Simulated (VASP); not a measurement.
Input:

```xyz
4
Lattice="1.8122 -3.1388 0.0000 1.8122 3.1388 0.0000 0.0000 0.0000 5.4095" Properties=species:S:1:pos:R:3 pbc="T T T"
Mn     0.0000     0.0000     2.7048
Mn     0.0000     0.0000     0.0000
As     1.8122     1.0463     1.3524
As     1.8122    -1.0463     4.0572
```
Starting moments (μB, in the order of the record's atoms Mn Mn As As): 2.8 2.8 -0.1 -0.1.

Level of theory: PBE GGA with D3 dispersion (zero damping), VASP's PBE PAW potentials (set 64) (plane waves; VASP). Run with 520 eV cut-off, 11×11×7 Γ-centred mesh, tetrahedra with Blöchl corrections, potentials Mn_pv As.

The cores are frozen, which limits the accuracy of field gradients.

Q: Give the principal components of the electric field gradient (V/Å²) and the asymmetry η at each nucleus.

A: 
| atom | Vxx | Vyy | Vzz | η |
|---|---|---|---|---|
| Mn1 | 23.5 | 23.5 | -46.9 | 0.00 |
| Mn2 | 23.5 | 23.5 | -46.9 | 0.00 |
| As3 | -11.2 | -11.2 | 22.4 | 0.00 |
| As4 | -11.2 | -11.2 | 22.4 | 0.00 |

The compound is MnAs in the NiAs type structure. It was relaxed first, which changed the volume by -10 %.
